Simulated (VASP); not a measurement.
All values below come from PW91 GGA, VASP's PBE PAW potentials (set 64) (plane waves; VASP).

The input files of a VASP run:

### INCAR
```
ALGO = Normal
EDIFF = 1E-7
EDIFFG = -0.01
ENCUT = 520
GGA = 91
IBRION = 2
ISIF = 4
ISMEAR = 1
ISPIN = 2
LASPH = .TRUE.
LCHARG = .FALSE.
LMAXMIX = 4
LORBIT = 10
LREAL = .FALSE.
LWAVE = .FALSE.
MAGMOM = 2*3.0 2*-0.1
NELM = 100
NSW = 30
PREC = Accurate
SIGMA = 0.1
SYSTEM = MnSb
```

KPOINTS:
```
K-points
0
G
9 9 6
0 0 0
```

POSCAR:
```
MnSb
1
    2.0074321486    -3.4769745513     0.0000000000
    2.0074321486     3.4769745513     0.0000000000
    0.0000000000     0.0000000000     5.5171581702
Mn Sb
2 2
Direct
  0.0000000000   0.0000000000   0.5000000000
  0.0000000000   0.0000000000   0.0000000000
  0.3333330000   0.6666670000   0.2500000000
  0.6666670000   0.3333330000   0.7500000000
```

POTCAR, in this order: Mn_pv Sb (PBE.64 set). Program: vasp_std.

The resulting files:

**OSZICAR**
```
       N       E                     dE             d eps       ncg     rms          rms(c)
DAV:   1     0.319502635833E+03    0.31950E+03   -0.19087E+04  5368   0.146E+03
DAV:   2    -0.101786849375E+02   -0.32968E+03   -0.31963E+03  4939   0.402E+02
DAV:   3    -0.274224421056E+02   -0.17244E+02   -0.16625E+02  5955   0.998E+01
DAV:   4    -0.278178546725E+02   -0.39541E+00   -0.39411E+00  5203   0.145E+01
DAV:   5    -0.278254792091E+02   -0.76245E-02   -0.76237E-02  5727   0.239E+00    0.150E+01
DAV:   6    -0.291370538798E+02   -0.13116E+01   -0.31747E+01  5154   0.561E+01    0.186E+01
DAV:   7    -0.260354494158E+02    0.31016E+01   -0.13289E+01  5008   0.394E+01    0.576E+00
DAV:   8    -0.260786456439E+02   -0.43196E-01   -0.68035E-01  4945   0.446E+00    0.246E+00
DAV:   9    -0.260564697378E+02    0.22176E-01   -0.15244E-01  5152   0.350E+00    0.891E-01
DAV:  10    -0.260581292911E+02   -0.16596E-02   -0.99157E-03  5200   0.828E-01    0.574E-01
DAV:  11    -0.260581533357E+02   -0.24045E-04   -0.80779E-04  5383   0.232E-01    0.299E-01
DAV:  12    -0.260581003241E+02    0.53012E-04   -0.37670E-04  5319   0.148E-01    0.133E-01
DAV:  13    -0.260581126657E+02   -0.12342E-04   -0.82098E-05  5518   0.669E-02    0.596E-02
DAV:  14    -0.260581193682E+02   -0.67025E-05   -0.20683E-05  5393   0.287E-02    0.262E-02
DAV:  15    -0.260581184194E+02    0.94876E-06   -0.28526E-06  5235   0.149E-02    0.130E-02
DAV:  16    -0.260581178714E+02    0.54799E-06   -0.57203E-07  5238   0.514E-03    0.425E-03
DAV:  17    -0.260581182510E+02   -0.37954E-06   -0.19876E-07  3114   0.402E-03    0.160E-03
DAV:  18    -0.260581183255E+02   -0.74489E-07   -0.43688E-08  2430   0.173E-03
   1 F= -.26058118E+02 E0= -.26057529E+02  d E =-.260581E+02  mag=     5.7034
```

OUTCAR:
```
------------------------ aborting loop because EDIFF is reached ----------------------------------------
  FORCE on cell =-STRESS in cart. coord.  units (eV):
  Direction    XX          YY          ZZ          XY          YZ          ZX
  --------------------------------------------------------------------------------------
  Total        1.0410648      1.0410649      1.0495134      0.0000000     -0.0000000      0.0000000
  in kB       21.6571117     21.6571126     21.8328668      0.0000000     -0.0000000      0.0000000
  external PRESSURE =      21.7156970 kB  Pullay stress =       0.0000000 kB
  volume of cell :       77.02
      direct lattice vectors                 reciprocal lattice vectors
     2.007432149 -3.476974551  0.000000000     0.249074421 -0.143803181  0.000000000
     2.007432149  3.476974551  0.000000000     0.249074421  0.143803181  0.000000000
     0.000000000  0.000000000  5.517158170     0.000000000  0.000000000  0.181252734
 POSITION                                       TOTAL-FORCE (eV/Angst)
 -----------------------------------------------------------------------------------
      0.00000      0.00000      2.75858         0.000000      0.000000      0.000000
      0.00000      0.00000      0.00000         0.000000      0.000000      0.000000
      2.00743      1.15899      1.37929         0.000000      0.000000      0.000000
      2.00743     -1.15899      4.13787        -0.000000     -0.000000     -0.000000
 -----------------------------------------------------------------------------------
    total drift:                               -0.000000      0.000000      0.000000
  FREE ENERGIE OF THE ION-ELECTRON SYSTEM (eV)
  ---------------------------------------------------
  free  energy   TOTEN  =       -26.0581183255 eV

  energy  without entropy=      -26.0563489847  energy(sigma->0) =      -26.05752855

 total charge

# of ion       s       p       d       tot
------------------------------------------
    1        0.292   6.250   5.140  11.682
    2        0.292   6.250   5.140  11.682
    3        1.127   1.309   0.058   2.495
    4        1.127   1.309   0.058   2.495
--------------------------------------------------
tot          2.838  15.118  10.396  28.353

 magnetization (x)

# of ion       s       p       d       tot
------------------------------------------
    1        0.026   0.024   2.822   2.871
    2        0.026   0.024   2.822   2.871
    3       -0.003  -0.104   0.006  -0.101
    4       -0.003  -0.104   0.006  -0.101
--------------------------------------------------
tot          0.045  -0.161   5.655   5.540

 reached required accuracy - stopping structural energy minimisation
```
(Selected blocks of OUTCAR.)

File OUTCAR:
```
 val. band max:        8.9418131006   @ k =   0.1111   0.1111   0.5000

 cond. band min:       8.9481245099   @ k =   0.1111   0.1111   0.5000


 Fermi energy:         8.9438328480

 spin component 1

 k-point     1 :       0.0000    0.0000    0.0000
  band No.  band energies     occupation
      1     -40.4909      1.00000
      2     -40.4909      1.00000
      3     -40.4774      1.00000
      4     -40.4774      1.00000
      5     -40.2578      1.00000
      6     -40.1219      1.00000
      7      -3.3075      1.00000
      8       0.2736      1.00000
      9       2.8885      1.00000
     10       4.9180      1.00000
     11       4.9180      1.00000
     12       5.7819      1.00000
     13       6.1941      1.00000
     14       6.1941      1.00000
     15       6.5861      1.00000
     16       6.5861      1.00000
     17       7.5300      1.00000
     18       7.5300      1.00000
     19       9.1035     -0.02320
     20       9.5656     -0.00000
     21       9.5656     -0.00000
     22      11.7306      0.00000
     23      11.7306      0.00000
     24      12.0024      0.00000
     25      12.1728      0.00000

 k-point     2 :       0.1111   -0.0000    0.0000
  band No.  band energies     occupation
      1     -40.4913      1.00000
      2     -40.4910      1.00000
      3     -40.4777      1.00000
      4     -40.4774      1.00000
      5     -40.2577      1.00000
      6     -40.1218      1.00000
      7      -3.1625      1.00000
      8       0.2630      1.00000
      9       3.0562      1.00000
     10       4.9125      1.00000
     11       4.9629      1.00000
     12       5.7337      1.00000
     13       6.0942      1.00000
     14       6.1324      1.00000
     15       6.4809      1.00000
     16       6.6240      1.00000
     17       7.5036      1.00000
     18       7.5294      1.00000
     19       8.6621      1.00025
     20       9.0520     -0.03164
     21       9.1663     -0.00362
...
```

Unless said otherwise, spin-orbit coupling is left out, though it shifts the bands of the heavy elements here.

The compound is MnSb in the NiAs type structure. This cell is one point of a volume scan, at 0.97 of the reference volume.
